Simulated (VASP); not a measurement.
## Ge5I: work function with PBEsol

The system is Ge5I, a slab with vacuum.

```
CELL_PARAMETERS angstrom
4.01255 0.00000 0.00000
-2.00627 3.47497 0.00000
0.00000 0.00000 33.02395
ATOMIC_POSITIONS crystal
Ge 0.00000 0.00000 0.28942
Ge 0.66667 0.33333 0.31348
Ge 0.66667 0.33333 0.38803
Ge 0.33333 0.66667 0.41304
Ge 0.33333 0.66667 0.48759
Ge 0.00000 0.00000 0.51241
Ge 0.00000 0.00000 0.58697
Ge 0.66667 0.33333 0.61197
Ge 0.66667 0.33333 0.68652
Ge 0.33333 0.66667 0.71058
I 0.33333 0.66667 0.78702
I 0.00000 0.00000 0.21298
```

The cell was built by a generator and needn't be a form met in nature.

```json
{"Program": "VASP 6.6.1", "Task": "work function", "Functional": "PBEsol", "Potentials or basis": "VASP PAW PBE potentials, release 64 (Ge_d, I)", "Cutoff": "520 eV", "k mesh": "7 × 7 × 1", "Occupations": "gaussian, width 0.03 eV", "Spin": "no spin polarisation", "Dipole correction": "yes", "Further INCAR settings": "ALGO = Fast; EDIFF = 1e-07"}
```

```json
{
  "Largest force": "0.010 eV/Å",
  "Band gap on the k mesh": "none (metal or under the smearing width)",
  "Work function of the upper face": "4.69 eV",
  "Work function of the lower face": "4.70 eV"
}
```

Forces in eV/Å, atoms in the order of the input:
```
Ge   0.000  0.000  0.008
Ge   0.000  0.000  0.008
Ge   0.000  0.000  0.010
Ge   0.000  0.000  0.006
Ge   0.000  0.000 -0.005
Ge   0.000  0.000  0.005
Ge   0.000  0.000 -0.006
Ge   0.000  0.000 -0.010
Ge   0.000  0.000 -0.008
Ge   0.000  0.000 -0.008
I    0.000  0.000 -0.008
I    0.000  0.000  0.008
```

Levels at points of the mesh, in eV from the Fermi level:
| k point | band 73 | band 74 | band 75 | band 76 | band 77 | band 78 | band 79 | band 80 | band 81 | band 82 |
| --- | --- | --- | --- | --- | --- | --- | --- | --- | --- | --- |
| (0.00, 0.00, 0.00) | -0.52 | -0.12 | -0.08 | -0.08 | 0.01 | 0.01 | 0.02 | 0.16 | 0.45 | 0.63 |

Wall time 5.9 min on 4 MPI ranks on Intel(R) Xeon(R) Platinum 8488C (Sapphire Rapids), with other jobs on the host, peak memory 0.64 GiB a rank.

Caveat: the PAW data sets were made with another functional, which shifts forces and pressure a little. Spin-orbit coupling is left out, which matters for the levels of I.
